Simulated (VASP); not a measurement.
```
CELL_PARAMETERS angstrom
      1.56509    -2.72437     0.00000
      1.56509     2.72437     0.00000
      0.00000     0.00000     5.01173
ATOMIC_POSITIONS crystal
  Al 0.66639 0.33361 0.49992
  Al 0.33361 0.66639 0.99992
  N  0.66633 0.33367 0.88208
  N  0.33367 0.66633 0.38208
```

All values below come from PBE GGA, VASP's PBE PAW potentials (set 64) (plane waves; VASP 6.6.1). Run with 600 eV cut-off, 8×8×4 Γ-centred mesh, Gaussian smearing of 0.050 eV, potentials Al N.

**Question.** Give the stress tensor in GPa (positive for a compressed cell).

**Answer.** 
```
-0.91   0.00   0.00
 0.00  -2.16   0.00
 0.00   0.00  -0.39
```
The pressure is its mean diagonal, -1.15 GPa.

The compound is AlN in the wurtzite structure. This cell was strained or had an atom moved on purpose. Symmetry was kept, so distortions that lower it aren't found.
